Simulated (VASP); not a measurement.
# BaAs (Pm-3m) in VASP: a series of runs

One crystal, BaAs, is run at these levels: r2SCAN, LAK, r2SCAN+D3(BJ); tasks: relaxation of cell and atoms, relaxation of the atoms.

Everything below comes from runs of VASP 6.6.1. Logs are shortened: lines on timing, memory, paths and dates and some standing lists are left out, and cuts for length are marked.

**1. The crystal as given**

Symmetry: Pm-3m, No. 221, cubic system. Conventional cell: a = 4.025 Å, b = 4.025 Å, c = 4.025 Å, α = 90.00°, β = 90.00°, γ = 90.00°. Ba (site symmetry m-3m) is surrounded by 8 As at 3.49 Å. As (site symmetry m-3m) has 8 Ba at 3.49 Å as nearest neighbours.

The cell was built by a generator and needn't be a form met in nature.

**2. Relaxation of cell and atoms, r2SCAN**

File INCAR:

```
SYSTEM = BaAs
PREC = Accurate ; ENCUT = 600
EDIFF = 1E-6 ; ISMEAR = 0
SIGMA = 0.05 ; LREAL = .False.
LASPH = .True. ; NELM = 80
ALGO = Normal ; ISIF = 3
LWAVE = .False. ; LCHARG = .False.
METAGGA = R2SCAN ; LMIXTAU = .True.
IBRION = 2 ; NSW = 60
EDIFFG = -0.01
```

File KPOINTS:

```
Automatic mesh
0
Gamma
  7 7 7
  0 0 0
```

File POSCAR:

```
BaAs
1.0
    4.0245855900      0.0000000000      0.0000000000
    0.0000000000      4.0245855900      0.0000000000
    0.0000000000      0.0000000000      4.0245855900
Ba As
1 1
Direct
    0.0000000000      0.0000000000      0.0000000000
    0.5000000000      0.5000000000      0.5000000000
```

Potentials or basis: VASP PAW PBE potentials, release 64 (Ba_sv, As).

Run with:

```
cat potpaw_PBE.64/Ba_sv/POTCAR potpaw_PBE.64/As/POTCAR > POTCAR
mpirun -np 1 vasp_std > vasp.out
```

OUTCAR:

```text
SYSTEM = BaAs
   PREC = Accurate
   ENCUT = 600
   EDIFF = 1E-6
   ISMEAR = 0
   LREAL = .False.
   LASPH = .True.
   NELM = 80
   ISIF = 3
   METAGGA = R2SCAN
   IBRION = 2
   NSW = 60
   EDIFFG = -0.01

 ion  position               nearest neighbor table
   1  0.000  0.000  0.000-   2 3.49   2 3.49   2 3.49   2 3.49   2 3.49   2 3.49   2 3.49   2 3.49

   2  0.500  0.500  0.500-   1 3.49   1 3.49   1 3.49   1 3.49   1 3.49   1 3.49   1 3.49   1 3.49

  LATTYP: Found a simple cubic cell.
 ALAT       =     4.0245855900

  Lattice vectors:

 A1 = (   4.0245855900,   0.0000000000,   0.0000000000)
 A2 = (   0.0000000000,   4.0245855900,   0.0000000000)
 A3 = (   0.0000000000,   0.0000000000,   4.0245855900)

Analysis of symmetry for initial positions (statically):
=====================================================================
 Subroutine PRICEL returns:
 Original cell was already a primitive cell.

 Routine SETGRP: Setting up the symmetry group for a
 simple cubic supercell.

 Subroutine GETGRP returns: Found 48 space group operations
 (whereof 48 operations were pure point group operations)
 out of a pool of 48 trial point group operations.

The static configuration has the point symmetry O_h .

Analysis of symmetry for dynamics (positions and initial velocities):
=====================================================================
 Subroutine PRICEL returns:
 Original cell was already a primitive cell.

 Routine SETGRP: Setting up the symmetry group for a
 simple cubic supercell.

 Subroutine GETGRP returns: Found 48 space group operations
 (whereof 48 operations were pure point group operations)
 out of a pool of 48 trial point group operations.

The dynamic configuration has the point symmetry O_h .

 Subroutine INISYM returns: Found 48 space group operations
 (whereof 48 operations are pure point group operations),
 and found     1 'primitive' translations

----------------------------------------------------------------------------------------

                                     Primitive cell

  volume of cell :      65.1874

  direct lattice vectors                    reciprocal lattice vectors
     4.024585590  0.000000000  0.000000000     0.248472787  0.000000000  0.000000000
     0.000000000  4.024585590  0.000000000     0.000000000  0.248472787  0.000000000
     0.000000000  0.000000000  4.024585590     0.000000000  0.000000000  0.248472787

  length of vectors
     4.024585590  4.024585590  4.024585590     0.248472787  0.248472787  0.248472787

  position of ions in fractional coordinates (direct lattice)
     0.000000000  0.000000000  0.000000000
     0.500000000  0.500000000  0.500000000

  ion indices of the primitive-cell ions
   primitive index   ion index
                 1           1
                 2           2

----------------------------------------------------------------------------------------

 KPOINTS: Automatic mesh

Automatic generation of k-mesh.
 Grid dimensions read from file:
 generate k-points for:    7    7    7

 Generating k-lattice:

  Cartesian coordinates                     Fractional coordinates (reciprocal lattice)
     0.035496112  0.000000000  0.000000000     0.142857143  0.000000000  0.000000000
     0.000000000  0.035496112  0.000000000     0.000000000  0.142857143  0.000000000
     0.000000000  0.000000000  0.035496112     0.000000000  0.000000000  0.142857143

  Length of vectors
     0.035496112  0.035496112  0.035496112

  Shift w.r.t. Gamma in fractional coordinates (k-lattice)
     0.000000000  0.000000000  0.000000000

 Subroutine IBZKPT returns following result:
 ===========================================

 Found     20 irreducible k-points:

 Following reciprocal coordinates:
            Coordinates               Weight
  0.000000  0.000000  0.000000      1.000000
  0.142857  0.000000  0.000000      6.000000
  0.285714  0.000000  0.000000      6.000000
  0.428571  0.000000  0.000000      6.000000
  0.142857  0.142857  0.000000     12.000000
  0.285714  0.142857  0.000000     24.000000
[... 36 lines left out ...]
 -----------------------------------------------------------------------------------
      0.00000      0.00000      0.00000         0.000000      0.000000      0.000000
      2.01229      2.01229      2.01229         0.000000      0.000000      0.000000
 -----------------------------------------------------------------------------------
    total drift:                                0.000000      0.000000     -0.000000

  FREE ENERGIE OF THE ION-ELECTRON SYSTEM (eV)
  ---------------------------------------------------
  free  energy   TOTEN  =       -43.0371629223 eV

  energy  without entropy=      -43.0319006597  energy(sigma->0) =      -43.03453179

--------------------------------------- Ionic step        2  -------------------------------------------

 number of electron      15.0000000 magnetization

 Free energy of the ion-electron system (eV)
  ---------------------------------------------------
  ext. energy  EPLUGINS =         0.00000000
  ---------------------------------------------------
  free energy    TOTEN  =       -43.03725830 eV

  energy without entropy =      -43.03210728  energy(sigma->0) =      -43.03468279

 E-fermi :   2.6630     XC(G=0):  -9.5042

 val. band max:        2.6497874556   @ k =   0.4286   0.2857   0.1429
 cond. band min:       2.6963304740   @ k =   0.4286   0.1429   0.0000
 fundamental gap:      0.0465430185
 Fermi energy:         2.6630369588

 k-point     1 :       0.0000    0.0000    0.0000
  band No.  band energies     occupation
      1     -25.8611      2.00000
      2     -10.4004      2.00000
      3     -10.4004      2.00000
      4     -10.4004      2.00000
      5      -7.5971      2.00000
      6       3.2596      0.00000
      7       3.2596      0.00000
      8       3.2596      0.00000
      9       3.9420      0.00000
     10       3.9420      0.00000
     11       6.6840      0.00000

 k-point     2 :       0.1429    0.0000    0.0000
  band No.  band energies     occupation
      1     -25.8511      2.00000
      2     -10.6014      2.00000
      3     -10.3851      2.00000
      4     -10.3851      2.00000
      5      -7.3849      2.00000
      6       2.1183      2.00000
      7       3.1144      0.00000
      8       3.1144      0.00000
      9       4.0800      0.00000
     10       4.8428      0.00000
     11       7.5251      0.00000
[... 239 lines left out ...]
 k-point    20 :       0.4286    0.4286    0.4286
  band No.  band energies     occupation
      1     -25.7175      2.00000
      2     -10.8241      2.00000
      3     -10.8108      2.00000
      4     -10.8108      2.00000
      5      -6.5113      2.00000
      6       0.2158      2.00000
      7       0.2158      2.00000
      8       0.4528      2.00000
      9       8.2080      0.00000
     10       8.5938      0.00000
     11       8.5938      0.00000

------------------------ aborting loop because EDIFF is reached ----------------------------------------

  FORCE on cell =-STRESS in cart. coord.  units (eV):
  Direction    XX          YY          ZZ          XY          YZ          ZX
  --------------------------------------------------------------------------------------
  -------------------------------------------------------------------------------------
  Total       -0.0091596     -0.0091596     -0.0091596     -0.0000000     -0.0000000      0.0000000
  in kB       -0.2241492     -0.2241492     -0.2241492     -0.0000000     -0.0000000      0.0000000
  external PRESSURE =      -0.2241492 kB  Pullay stress =       0.0000000 kB

 VOLUME and BASIS-vectors are now :
 -----------------------------------------------------------------------------
  energy-cutoff  :      600.00
  volume of cell :       65.47
      direct lattice vectors                 reciprocal lattice vectors
     4.030412378 -0.000000000  0.000000000     0.248113569  0.000000000 -0.000000000
    -0.000000000  4.030412378  0.000000000     0.000000000  0.248113569 -0.000000000
     0.000000000  0.000000000  4.030412378    -0.000000000 -0.000000000  0.248113569

 POSITION                                       TOTAL-FORCE (eV/Angst)
 -----------------------------------------------------------------------------------
      0.00000      0.00000      0.00000        -0.000000     -0.000000      0.000000
      2.01521      2.01521      2.01521         0.000000      0.000000      0.000000
 -----------------------------------------------------------------------------------
    total drift:                                0.000000      0.000000     -0.000000

  FREE ENERGIE OF THE ION-ELECTRON SYSTEM (eV)
  ---------------------------------------------------
  free  energy   TOTEN  =       -43.0372583021 eV

  energy  without entropy=      -43.0321072756  energy(sigma->0) =      -43.03468279

 reached required accuracy - stopping structural energy minimisation
```

Run time: 41 s. Hardware: 1 thread of Intel Xeon 6975P-C (Granite Rapids), shared host; peak memory 0.2 GiB.

Results:

```
Free energy                            : -43.0373 eV
Relaxed volume                         : 32.74 Å³/atom
Relaxed cell                           : a = 4.030 Å, b = 4.030 Å, c = 4.030 Å, α = 90.00°, β = 90.00°, γ = 90.00°
Space group after relaxing (to 0.05 Å) : Pm-3m (No. 221)
Energy gained by relaxing              : 0.0 meV/atom
Ionic steps                            : 2
Pressure after relaxing                : 0.0 GPa
Band gap on the k mesh                 : none (metal or under the smearing width)
```

Final structure:
```cif
data_structure
_symmetry_space_group_name_H-M 'P 1'
_symmetry_Int_Tables_number 1
_cell_length_a 4.0304
_cell_length_b 4.0304
_cell_length_c 4.0304
_cell_angle_alpha 90.000
_cell_angle_beta 90.000
_cell_angle_gamma 90.000
_cell_volume 65.47
loop_
_atom_site_label
_atom_site_type_symbol
_atom_site_fract_x
_atom_site_fract_y
_atom_site_fract_z
_atom_site_occupancy
Ba1 Ba 0.00000 0.00000 0.00000 1
As1 As 0.50000 0.50000 0.50000 1
```

Caveat: the PAW data sets were made with another functional, which shifts forces and pressure a little. The run has no spin-orbit coupling, so splittings on Ba are missing.

**3. Relaxation of cell and atoms, LAK**

File INCAR:

```
SYSTEM = BaAs
PREC     = Accurate       ! precision mode
ENCUT    = 600            ! plane-wave cutoff, eV
EDIFF    = 1E-6           ! SCF threshold, eV
ISMEAR   = 0              ! smearing method
SIGMA    = 0.05           ! smearing width, eV
LREAL    = .False.        ! projectors in reciprocal space
LASPH    = .True.         ! aspherical terms in the spheres
NELM     = 100            ! most SCF steps
ALGO     = Normal         ! electronic algorithm
ISIF     = 3              ! what is computed and relaxed
LWAVE    = .False.        ! write WAVECAR
LCHARG   = .False.        ! write CHGCAR
METAGGA  = LAK            ! meta-GGA
LMIXTAU  = .True.       
IBRION   = 2              ! ionic algorithm
NSW      = 40             ! ionic steps
EDIFFG   = -0.005         ! ionic threshold
```

File KPOINTS:

```
regular mesh
0
Gamma
  7 7 7
  0 0 0
```

POSCAR is that of step 2.

Potentials or basis: VASP PAW PBE potentials, release 64 (Ba_sv, As).

Run with:

```
cat potpaw_PBE.64/Ba_sv/POTCAR potpaw_PBE.64/As/POTCAR > POTCAR
mpirun -np 1 vasp_std > vasp.out
```

It took 2.8 min on 1 thread of Intel Xeon 6975P-C (Granite Rapids), shared host; peak memory 0.2 GiB.

The run converged. Its results:

```
Free energy                            : 48.5960 eV
Relaxed volume                         : 34.20 Å³/atom
Relaxed cell                           : a = 4.090 Å, b = 4.090 Å, c = 4.090 Å, α = 90.00°, β = 90.00°, γ = 90.00°
Space group after relaxing (to 0.05 Å) : Pm-3m (No. 221)
Energy gained by relaxing              : 9.4 meV/atom
Ionic steps                            : 15
Pressure after relaxing                : 0.0 GPa
Band gap on the k mesh                 : none (metal or under the smearing width)
```

Step by step:
| step | energy change (eV) | largest force (eV/Å) | pressure (GPa) | volume (Å³) |
| --- | --- | --- | --- | --- |
| 1 | 0.0000 | 0.0000 | 1.91 | 65.19 |
| 2 | -0.0183 | 0.0000 | -0.23 | 68.92 |
| 3 | -0.0186 | 0.0000 | -0.06 | 68.45 |
| 4 | -0.0187 | 0.0000 | 0.04 | 68.34 |
| 5 | -0.0187 | 0.0000 | 0.04 | 68.34 |
| 6 | -0.0187 | 0.0000 | 0.05 | 68.35 |
| 7 | -0.0187 | 0.0000 | 0.03 | 68.35 |
| 8 | -0.0187 | 0.0000 | 0.03 | 68.35 |
| 9 | -0.0187 | 0.0000 | 0.03 | 68.35 |
| 10 | -0.0187 | 0.0000 | 0.04 | 68.35 |
| 11 | -0.0187 | 0.0000 | 0.04 | 68.35 |
| 12 | -0.0187 | 0.0000 | 0.04 | 68.36 |
| 13 | -0.0187 | 0.0000 | 0.04 | 68.36 |
| 14 | -0.0187 | 0.0000 | 0.05 | 68.38 |
| 15 | -0.0187 | 0.0000 | 0.01 | 68.40 |

Final structure:
```yaml
crystal:
  lattice:
    - [4.08969, 0.00000, 0.00000]
    - [0.00000, 4.08969, 0.00000]
    - [0.00000, 0.00000, 4.08969]
  atoms:
    - { symbol: Ba, position: [0.00000, 0.00000, 0.00000] }
    - { symbol: As, position: [0.50000, 0.50000, 0.50000] }
```

Levels at points of the mesh, in eV from the Fermi level:
```tsv
k point	band 5	band 6	band 7	band 8	band 9	band 10
(0.00, 0.00, 0.00)	-10.13	0.55	0.55	0.55	1.33	1.33
```

Caveat: the PAW data sets were made with another functional, which shifts forces and pressure a little.

**4. Relaxation of cell and atoms, r2SCAN+D3(BJ)**

File INCAR:

```
SYSTEM = BaAs
PREC = Accurate
ENCUT = 600
EDIFF = 1E-7
ISMEAR = 0
SIGMA = 0.05
LREAL = .FALSE.
LASPH = .TRUE.
NELM = 100
ALGO = Normal
ISIF = 3
LWAVE = .FALSE.
LCHARG = .FALSE.
METAGGA = R2SCAN
LMIXTAU = .TRUE.
IVDW = 12
VDW_S6 = 1.0
VDW_S8 = 0.78981345
VDW_A1 = 0.49484001
VDW_A2 = 5.73083694
IBRION = 2
NSW = 40
EDIFFG = -0.02
```

File KPOINTS:

```
regular mesh
0
G
  7 7 7
  0 0 0
```

POSCAR is that of step 3.

Run with:

```
cat potpaw_PBE.64/Ba_sv/POTCAR potpaw_PBE.64/As/POTCAR > POTCAR
mpirun -np 1 vasp_std > vasp.out
```

Wall time 51 s (1 thread of Intel Xeon 6975P-C (Granite Rapids), shared host); peak memory 0.21 GiB.

The run converged. Its results:

```yaml
Free_energy: -43.3544 eV
Relaxed_volume: 31.95 Å³/atom
Relaxed_cell: a = 3.998 Å, b = 3.998 Å, c = 3.998 Å, α = 90.00°, β = 90.00°, γ = 90.00°
Space_group_after_relaxing_to_0.05_Å: Pm-3m (No. 221)
Energy_gained_by_relaxing: 1.2 meV/atom
Ionic_steps: 2
Pressure_after_relaxing: 0.1 GPa
Band_gap_on_the_k_mesh: none (metal or under the smearing width)
Dispersion_energy_per_atom: -0.161 eV
```

The path:
| step | energy change (eV) | largest force (eV/Å) | pressure (GPa) | volume (Å³) |
| --- | --- | --- | --- | --- |
| 1 | 0.0000 | 0.0000 | -0.68 | 65.19 |
| 2 | -0.0025 | 0.0000 | 0.08 | 63.89 |

Final structure:
```
Ba As
1.0
     3.99778    0.00000    0.00000
     0.00000    3.99778    0.00000
     0.00000    0.00000    3.99778
Ba As
1 1
Direct
  0.00000 0.00000 0.00000
  0.50000 0.50000 0.50000
```

Levels at points of the mesh, in eV from the Fermi level:
| k point | band 5 | band 6 | band 7 | band 8 | band 9 | band 10 |
| --- | --- | --- | --- | --- | --- | --- |
| (0.00, 0.00, 0.00) | -10.32 | 0.62 | 0.62 | 0.62 | 1.24 | 1.24 |

Caveat: the PAW data sets were made with another functional, which shifts forces and pressure a little; pairwise dispersion overbinds metals, which lowers pressure and volume.

**5. Relaxation of the atoms, r2SCAN (atoms moved at random, drawn with an rms of 0.15 Å)**

File run.py:

```python
from ase.calculators.vasp import Vasp
from ase.io import read

atoms = read('POSCAR')
calc = Vasp(
    directory='calc',
    xc='r2scan',
    pp='PBE',
    setups='recommended',
    prec='Accurate',
    encut=520,
    ediff=1e-06,
    ismear=0,
    sigma=0.05,
    lreal=False,
    lasph=True,
    nelm=80,
    algo='Normal',
    isif=2,
    lwave=False,
    lcharg=False,
    lmixtau=True,
    ibrion=2,
    nsw=40,
    ediffg=-0.005,
    kpts=[7, 7, 7],
    gamma=True,
)
atoms.calc = calc

print('energy (eV):', atoms.get_potential_energy())
print('free energy (eV):', atoms.get_potential_energy(force_consistent=True))
print('forces (eV/A):')
print(atoms.get_forces())
print('stress (eV/A^3, Voigt):', atoms.get_stress())
print('Fermi level (eV):', calc.get_fermi_level())
print('cell (A, degrees):', atoms.cell.cellpar())
print('volume (A^3):', atoms.get_volume())
print('scaled positions:')
print(atoms.get_scaled_positions())
```

File POSCAR:

```
BaAs
1.0
    4.0245855900      0.0000000000      0.0000000000
    0.0000000000      4.0245855900      0.0000000000
    0.0000000000      0.0000000000      4.0245855900
Ba As
1 1
Direct
    0.0169840000     -0.0414050000     -0.0064800000
    0.5145080000      0.5257930000      0.4997880000
```

Run with:

```
python run.py
```

Wall time 13 min (1 thread of Intel Xeon 6975P-C (Granite Rapids), shared host); peak memory 0.29 GiB.

It converged, with:

```yaml
Free_energy: -43.0369 eV
Energy_gained_by_relaxing: 36.8 meV/atom
Ionic_steps: 7
Pressure_after_relaxing: 0.1 GPa
Band_gap_on_the_k_mesh: none (metal or under the smearing width)
```

Forces on the atoms (eV/Å):
```
Ba   0.001  0.001 -0.002
As  -0.001 -0.001  0.002
```

Step by step:
```csv
step,energy change (eV),largest force (eV/Å),pressure (GPa)
1,0.0000,0.5225,0.82
2,-0.0241,0.4351,0.59
3,-0.0684,0.1450,0.19
4,-0.0735,0.0186,0.15
5,-0.0735,0.0152,0.14
6,-0.0735,0.0068,0.14
7,-0.0735,0.0028,0.14
```

Final structure:
```xyz
2
Lattice="4.0246 0.0000 0.0000 0.0000 4.0246 0.0000 0.0000 0.0000 4.0246" Properties=species:S:1:pos:R:3 pbc="T T T"
Ba    0.0629    3.9928    4.0121
As    2.0761    1.9812    1.9978
```

Levels at points of the mesh, in eV from the Fermi level:
```
           k point  band 4  band 5  band 6  band 7  band 8  band 9  band 10  band 11
(0.00, 0.00, 0.00)  -13.05  -10.27    0.60    0.60    0.60    1.27     1.27     4.06
```

Caveat: the PAW data sets were made with another functional, which shifts forces and pressure a little.

**6. Overview**

```csv
task,level,cell,cutoff (eV),optimiser,gap on the mesh (eV),pressure (GPa),relaxed volume (Å³/atom)
relaxation of cell and atoms,r2SCAN,relaxed,600,-,none,0.0,32.74
relaxation of cell and atoms,LAK,relaxed,600,-,none,0.0,34.20
relaxation of cell and atoms,r2SCAN+D3(BJ),relaxed,600,-,none,0.1,31.95
relaxation of the atoms,r2SCAN,"atoms relaxed from: atoms moved at random, drawn with an rms of 0.15 Å",520,vasp,none,0.1,-
```

Alike in all rows: potentials or basis VASP PAW PBE potentials, release 64 (Ba_sv, As); no spin polarisation; k mesh 7 × 7 × 7; smearing gaussian 0.05 eV.

Caveats: the PAW data sets were made with another functional, which shifts forces and pressure a little; pairwise dispersion overbinds metals, which lowers pressure and volume (some runs).

Total energies depend on the potentials used, so only differences within one code and one set of settings carry meaning.
